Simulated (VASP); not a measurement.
Method: PBEsol GGA, VASP's PBE PAW potentials (set 64) (plane waves; VASP).

VASP input:

**INCAR**
```
# general
SYSTEM  = ZrN
PREC    = Accurate
ENCUT   = 600
LREAL   = .False.   # projection in real space or not
LASPH   = .True.

# electronic loop
EDIFF   = 1E-7
NELM    = 100
ALGO    = Normal
LMAXMIX = 4

# smearing
ISMEAR  = 1   # Methfessel-Paxton
SIGMA   = 0.1   # width (eV)

# functional
GGA     = PS   # PBEsol

# ions
ISIF    = 2   # forces and stress, cell fixed

# output
LWAVE   = .False.
LCHARG  = .False.
```

**KPOINTS**
```
Automatic mesh
0
Gamma
12 12 12
0 0 0
```

### POSCAR
```
ZrN
1
    0.0000000000     2.2770606005     2.2770606005
    2.2770606005     0.0000000000     2.2770606005
    2.2770606005     2.2770606005     0.0000000000
Zr N
1 1
Direct
  0.0000000000   0.0000000000   0.0000000000
  0.5000000000   0.5000000000   0.5000000000
```

POTCAR, in this order: Zr_sv N (PBE.64 set). Program: vasp_std.

The resulting files:

**OUTCAR**
```
 ion  position               nearest neighbor table
   1  0.000  0.000  0.000-   2 2.28   2 2.28   2 2.28   2 2.28   2 2.28   2 2.28
   2  0.500  0.500  0.500-   1 2.28   1 2.28   1 2.28   1 2.28   1 2.28   1 2.28
  LATTYP: Found a face centered cubic cell.
 ALAT       =     4.5541212010
 Subroutine PRICEL returns:
 Original cell was already a primitive cell.
 Subroutine GETGRP returns: Found 48 space group operations
The static configuration has the point symmetry O_h .
The dynamic configuration has the point symmetry O_h .
 Subroutine INISYM returns: Found 48 space group operations
 Subroutine IBZKPT returns following result:
 Found     72 irreducible k-points:

 Following reciprocal coordinates:
            Coordinates               Weight
  0.000000  0.000000  0.000000      1.000000
  0.083333  0.000000  0.000000      8.000000
  0.166667  0.000000  0.000000      8.000000
  0.250000  0.000000  0.000000      8.000000
  0.333333  0.000000  0.000000      8.000000
  0.416667  0.000000  0.000000      8.000000
  0.500000  0.000000  0.000000      4.000000
  0.083333  0.083333  0.000000      6.000000
  0.166667  0.083333  0.000000     24.000000
  0.250000  0.083333  0.000000     24.000000
  0.333333  0.083333  0.000000     24.000000
  0.416667  0.083333  0.000000     24.000000
  0.500000  0.083333  0.000000     24.000000
 -0.416667  0.083333  0.000000     24.000000
 -0.333333  0.083333  0.000000     24.000000
 -0.250000  0.083333  0.000000     24.000000
 -0.166667  0.083333  0.000000     24.000000
 -0.083333  0.083333  0.000000     12.000000
  0.166667  0.166667  0.000000      6.000000
  0.250000  0.166667  0.000000     24.000000
  0.333333  0.166667  0.000000     24.000000
  0.416667  0.166667  0.000000     24.000000
  0.500000  0.166667  0.000000     24.000000
 -0.416667  0.166667  0.000000     24.000000
...
```

OSZICAR:
```
       N       E                     dE             d eps       ncg     rms          rms(c)
DAV:   1     0.146300527564E+03    0.14630E+03   -0.10394E+04  1728   0.158E+03
DAV:   2    -0.167338051282E+02   -0.16303E+03   -0.15458E+03  2044   0.402E+02
DAV:   3    -0.244207443648E+02   -0.76869E+01   -0.76015E+01  2400   0.873E+01
DAV:   4    -0.247634667371E+02   -0.34272E+00   -0.34225E+00  2368   0.157E+01
DAV:   5    -0.247691099486E+02   -0.56432E-02   -0.56429E-02  2328   0.197E+00    0.237E+01
DAV:   6    -0.216565693576E+02    0.31125E+01   -0.15780E+01  2128   0.334E+01    0.101E+01
DAV:   7    -0.215899233010E+02    0.66646E-01   -0.11038E+00  2252   0.863E+00    0.689E+00
DAV:   8    -0.215704942303E+02    0.19429E-01   -0.22812E-01  2060   0.435E+00    0.108E+00
DAV:   9    -0.215627317830E+02    0.77624E-02   -0.64750E-02  2228   0.168E+00    0.500E-01
DAV:  10    -0.215622509740E+02    0.48081E-03   -0.43932E-03  2032   0.748E-01    0.197E-01
DAV:  11    -0.215622359482E+02    0.15026E-04   -0.36399E-04  2084   0.196E-01    0.285E-02
DAV:  12    -0.215622327088E+02    0.32394E-05   -0.81334E-06  2156   0.329E-02    0.766E-03
DAV:  13    -0.215622326989E+02    0.99076E-08   -0.44998E-07  2196   0.702E-03
   1 F= -.21562233E+02 E0= -.21562479E+02  d E =0.739677E-03
```

OUTCAR:
```
------------------------ aborting loop because EDIFF is reached ----------------------------------------
  FORCE on cell =-STRESS in cart. coord.  units (eV):
  Direction    XX          YY          ZZ          XY          YZ          ZX
  --------------------------------------------------------------------------------------
  Total       -0.0204526     -0.0204526     -0.0204526      0.0000000      0.0000000      0.0000000
  in kB       -1.3877297     -1.3877297     -1.3877297      0.0000000      0.0000000      0.0000000
  external PRESSURE =      -1.3877297 kB  Pullay stress =       0.0000000 kB
  volume of cell :       23.61
      direct lattice vectors                 reciprocal lattice vectors
     0.000000000  2.277060601  2.277060601    -0.219581332  0.219581332  0.219581332
     2.277060601  0.000000000  2.277060601     0.219581332 -0.219581332  0.219581332
     2.277060601  2.277060601  0.000000000     0.219581332  0.219581332 -0.219581332
  FREE ENERGIE OF THE ION-ELECTRON SYSTEM (eV)
  ---------------------------------------------------
  free  energy   TOTEN  =       -21.5622326989 eV

  energy  without entropy=      -21.5629723755  energy(sigma->0) =      -21.56247926
```
(Selected blocks of OUTCAR.)

File OUTCAR:
```
 val. band max:       11.9786804456   @ k =  -0.0833   0.0833   0.0000

 cond. band min:      12.1445272008   @ k =  -0.1667   0.2500   0.0833


 Fermi energy:        12.0275838981

 k-point     1 :       0.0000    0.0000    0.0000
  band No.  band energies     occupation
      1     -37.3131      2.00000
      2     -14.9410      2.00000
      3     -14.9410      2.00000
      4     -14.9410      2.00000
      5      -4.2126      2.00000
      6       9.4169      2.00000
      7       9.4169      2.00000
      8       9.4169      2.00000
      9      11.6534      2.00000
     10      11.6534      2.00000
     11      11.6534      2.00000
     12      13.6991     -0.00000

 k-point     2 :       0.0833    0.0000    0.0000
  band No.  band energies     occupation
      1     -37.3027      2.00000
      2     -15.0369      2.00000
      3     -14.9479      2.00000
      4     -14.9479      2.00000
      5      -4.0623      2.00000
      6       8.8232      2.00000
      7       9.0060      2.00000
      8       9.0060      2.00000
      9      11.8606      2.03979
     10      11.8696      2.04798
     11      11.8696      2.04798
     12      14.2263      0.00000

 k-point     3 :       0.1667    0.0000    0.0000
  band No.  band energies     occupation
      1     -37.2743      2.00000
      2     -15.2890      2.00000
      3     -14.9667      2.00000
      4     -14.9667      2.00000
      5      -3.6530      2.00000
      6       7.6312      2.00000
      7       8.1986      2.00000
      8       8.1987      2.00000
      9      12.2173     -0.02197
     10      12.4073     -0.00000
     11      12.4073     -0.00000
     12      15.4590      0.00000

 k-point     4 :       0.2500    0.0000    0.0000
  band No.  band energies     occupation
      1     -37.2350      2.00000
      2     -15.6138      2.00000
      3     -14.9921      2.00000
      4     -14.9921      2.00000
      5      -3.0897      2.00000
      6       6.3839      2.00000
...
```

The compound is ZrN in the rock salt structure. It was relaxed first. The electron count is odd and the run is not spin-polarised, which forces a metal.
